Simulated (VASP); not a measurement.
Level of theory: PBE GGA + U (Dudarev), VASP's PBE PAW potentials (set 64) (plane waves; VASP).

VASP input:

### INCAR
```
# general
SYSTEM   =FePt
PREC     =Accurate
ENCUT    =400
LREAL    =.FALSE.
LASPH    =.TRUE.

# electronic loop
EDIFF    =1E-6
NELM     =100
ALGO     =Normal
LMAXMIX  =2

# smearing
ISMEAR   =1
SIGMA    =0.1

# functional
GGA      =PE

# spin
ISPIN    =2
MAGMOM   =3.0 0.0

# DFT+U
LDAU     =.TRUE.
LDAUTYPE =2
LDAUL    =2 -1
LDAUU    =5.0 0
LDAUJ    =0 0
LDAUPRINT=1

# ions
ISIF     =2

# output
LWAVE    =.FALSE.
LCHARG   =.FALSE.
LORBIT   =10
```

### POSCAR
```
FePt
1
    2.7274710000     0.0000000000     0.0000000000
    0.0000000000     2.7940870000     0.0000000000
    0.0000000000     0.0000000000     3.6769520000
Fe Pt
1 1
Direct
  0.0000000000   0.0000000000   0.0000000000
  0.5282590000   0.5000000000   0.5000000000
```

**KPOINTS**
```
Automatic mesh
0
Gamma
12 12 9
0 0 0
```

POTCAR, in this order: Fe Pt (PBE.64 set). Program: vasp_std.

Output of the run:

File OSZICAR:
```
       N       E                     dE             d eps       ncg     rms          rms(c)
DAV:   1     0.822098154348E+02    0.82210E+02   -0.74980E+03 15428   0.109E+03
DAV:   2    -0.950863717949E+01   -0.91718E+02   -0.82209E+02 15141   0.228E+02
DAV:   3    -0.123631642518E+02   -0.28545E+01   -0.28126E+01 18481   0.511E+01
DAV:   4    -0.123899149487E+02   -0.26751E-01   -0.26741E-01 16995   0.418E+00
DAV:   5    -0.123906200276E+02   -0.70508E-03   -0.70506E-03 19651   0.746E-01    0.183E+01
DAV:   6    -0.120785674012E+02    0.31205E+00   -0.11929E+01 15943   0.944E+01    0.173E+01
DAV:   7    -0.117890265105E+02    0.28954E+00   -0.31051E+00 17280   0.429E+01    0.817E+00
DAV:   8    -0.117711964569E+02    0.17830E-01   -0.19749E-01 20564   0.977E+00    0.346E+00
DAV:   9    -0.117899402404E+02   -0.18744E-01   -0.12295E-01 21539   0.600E+00    0.164E+00
DAV:  10    -0.118285836471E+02   -0.38643E-01   -0.10176E-01 19023   0.399E+00    0.824E-01
DAV:  11    -0.118653787457E+02   -0.36795E-01   -0.48528E-02 20349   0.166E+00    0.116E+00
DAV:  12    -0.117990348773E+02    0.66344E-01   -0.25026E-02 17791   0.386E+00    0.191E+00
DAV:  13    -0.117652980838E+02    0.33737E-01   -0.13439E-02 19917   0.167E+00    0.210E+00
DAV:  14    -0.118367332933E+02   -0.71435E-01   -0.22069E-02 17728   0.298E+00    0.159E+00
DAV:  15    -0.119212742583E+02   -0.84541E-01   -0.19491E-01 18196   0.679E+00    0.704E-01
DAV:  16    -0.119673813073E+02   -0.46107E-01   -0.23060E-01 18800   0.617E+00    0.290E-01
DAV:  17    -0.119874068999E+02   -0.20026E-01   -0.18808E-02 19168   0.154E+00    0.263E-01
DAV:  18    -0.119899643013E+02   -0.25574E-02   -0.14732E-03 20872   0.501E-01    0.270E-01
DAV:  19    -0.119895900366E+02    0.37426E-03   -0.40122E-04 18602   0.295E-01    0.306E-01
DAV:  20    -0.119889807496E+02    0.60929E-03   -0.84798E-04 17338   0.577E-01    0.298E-01
DAV:  21    -0.119855815852E+02    0.33992E-02   -0.25664E-03 18784   0.939E-01    0.391E-01
DAV:  22    -0.119858336713E+02   -0.25209E-03   -0.21951E-04 19416   0.183E-01    0.374E-01
DAV:  23    -0.119859399525E+02   -0.10628E-03   -0.60860E-05 19706   0.134E-01    0.376E-01
DAV:  24    -0.119861246906E+02   -0.18474E-03   -0.40513E-05 19248   0.127E-01    0.359E-01
DAV:  25    -0.119842537413E+02    0.18709E-02   -0.66443E-04 19628   0.543E-01    0.368E-01
DAV:  26    -0.119800074304E+02    0.42463E-02   -0.13096E-03 21694   0.764E-01    0.444E-01
DAV:  27    -0.119803366023E+02   -0.32917E-03   -0.35534E-04 21803   0.264E-01    0.421E-01
DAV:  28    -0.119808339136E+02   -0.49731E-03   -0.11536E-04 20031   0.195E-01    0.399E-01
DAV:  29    -0.119830156934E+02   -0.21818E-02   -0.28801E-04 19103   0.379E-01    0.344E-01
DAV:  30    -0.119857611118E+02   -0.27454E-02   -0.92858E-04 20810   0.690E-01    0.269E-01
DAV:  31    -0.119858961810E+02   -0.13507E-03   -0.17725E-04 19068   0.174E-01    0.296E-01
DAV:  32    -0.119849359286E+02    0.96025E-03   -0.90005E-05 19074   0.211E-01    0.332E-01
DAV:  33    -0.119841478545E+02    0.78807E-03   -0.30740E-04 19591   0.349E-01    0.343E-01
DAV:  34    -0.119797486584E+02    0.43992E-02   -0.15800E-03 19818   0.890E-01    0.409E-01
DAV:  35    -0.119786210568E+02    0.11276E-02   -0.69049E-04 21841   0.438E-01    0.406E-01
DAV:  36    -0.119803512370E+02   -0.17302E-02   -0.31721E-04 19297   0.366E-01    0.328E-01
DAV:  37    -0.119829651901E+02   -0.26140E-02   -0.51347E-04 20933   0.533E-01    0.243E-01
DAV:  38    -0.119829686168E+02   -0.34267E-05   -0.70618E-05 18677   0.104E-01    0.262E-01
DAV:  39    -0.119837490308E+02   -0.78041E-03   -0.84402E-05 19607   0.217E-01    0.245E-01
DAV:  40    -0.119852366810E+02   -0.14877E-02   -0.34435E-04 20772   0.424E-01    0.205E-01
DAV:  41    -0.119868627924E+02   -0.16261E-02   -0.59668E-04 21526   0.531E-01    0.162E-01
DAV:  42    -0.119884446469E+02   -0.15819E-02   -0.79331E-04 21189   0.611E-01    0.121E-01
DAV:  43    -0.119896591202E+02   -0.12145E-02   -0.65085E-04 22444   0.492E-01    0.107E-01
DAV:  44    -0.119901571951E+02   -0.49807E-03   -0.22687E-04 22625   0.223E-01    0.135E-01
DAV:  45    -0.119903773894E+02   -0.22019E-03   -0.87067E-05 21625   0.144E-01    0.152E-01
DAV:  46    -0.119906443218E+02   -0.26693E-03   -0.56039E-05 20542   0.137E-01    0.154E-01
DAV:  47    -0.119906077915E+02    0.36530E-04   -0.19561E-05 18639   0.638E-02    0.169E-01
DAV:  48    -0.119902290315E+02    0.37876E-03   -0.22995E-05 20203   0.110E-01    0.192E-01
DAV:  49    -0.119900336446E+02    0.19539E-03   -0.95714E-06 21834   0.624E-02    0.199E-01
DAV:  50    -0.119904098756E+02   -0.37623E-03   -0.21475E-05 20753   0.112E-01    0.180E-01
DAV:  51    -0.119906840911E+02   -0.27422E-03   -0.21372E-05 21620   0.995E-02    0.170E-01
DAV:  52    -0.119919425721E+02   -0.12585E-02   -0.57730E-04 19528   0.580E-01    0.951E-02
DAV:  53    -0.119926903483E+02   -0.74778E-03   -0.53380E-04 22384   0.463E-01    0.641E-02
DAV:  54    -0.119930380173E+02   -0.34767E-03   -0.18430E-04 22572   0.194E-01    0.833E-02
DAV:  55    -0.119931453849E+02   -0.10737E-03   -0.58405E-05 20368   0.110E-01    0.101E-01
DAV:  56    -0.119932157945E+02   -0.70410E-04   -0.24163E-05 18453   0.766E-02    0.109E-01
DAV:  57    -0.119932520709E+02   -0.36276E-04   -0.10245E-05 15791   0.486E-02    0.114E-01
DAV:  58    -0.119932329217E+02    0.19149E-04   -0.33848E-06 13204   0.254E-02    0.120E-01
DAV:  59    -0.119932327953E+02    0.12635E-06   -0.11131E-06 10312   0.145E-02
   1 F= -.11993233E+02 E0= -.11992969E+02  d E =-.791583E-03  mag=     3.6777
```

File OUTCAR:
```
------------------------ aborting loop because EDIFF is reached ----------------------------------------
  FORCE on cell =-STRESS in cart. coord.  units (eV):
  Direction    XX          YY          ZZ          XY          YZ          ZX
  --------------------------------------------------------------------------------------
  Total        3.3143306      2.1791540      2.4158743      0.0000000      0.0000000      0.0000000
  in kB      189.5039995    124.5978285    138.1328264      0.0000000      0.0000000      0.0000000
  external PRESSURE =     150.7448848 kB  Pullay stress =       0.0000000 kB
  volume of cell :       28.02
      direct lattice vectors                 reciprocal lattice vectors
     2.727471000  0.000000000  0.000000000     0.366640012  0.000000000  0.000000000
     0.000000000  2.794087000  0.000000000     0.000000000  0.357898662  0.000000000
     0.000000000  0.000000000  3.676952000     0.000000000  0.000000000  0.271964388
 POSITION                                       TOTAL-FORCE (eV/Angst)
 -----------------------------------------------------------------------------------
      0.00000      0.00000      0.00000         0.370180      0.000000      0.000000
      1.44081      1.39704      1.83848        -0.370180      0.000000      0.000000
 -----------------------------------------------------------------------------------
    total drift:                                0.000121      0.000000     -0.000000
  FREE ENERGIE OF THE ION-ELECTRON SYSTEM (eV)
  ---------------------------------------------------
  free  energy   TOTEN  =       -11.9932327953 eV

  energy  without entropy=      -11.9924412124  energy(sigma->0) =      -11.99296893

 total charge

# of ion       s       p       d       tot
------------------------------------------
    1        0.418   0.460   6.092   6.970
    2        0.727   0.610   8.158   9.496
--------------------------------------------------
tot          1.145   1.070  14.250  16.466

 magnetization (x)

# of ion       s       p       d       tot
------------------------------------------
    1        0.024   0.010   3.495   3.529
    2       -0.034  -0.034   0.218   0.150
--------------------------------------------------
tot         -0.009  -0.024   3.713   3.679
```
(Selected blocks of OUTCAR.)

The compound is FePt in the L1_0 structure. The cell was not relaxed at this level, atoms are displaced from their ideal sites. The run is one of a series of settings (LDAU = .TRUE., LDAUJ = 0 0, LDAUL = 2 -1, LDAUTYPE = 2, LDAUU = 5.0 0, LMAXMIX = 2 against the base run), some of them coarse on purpose.
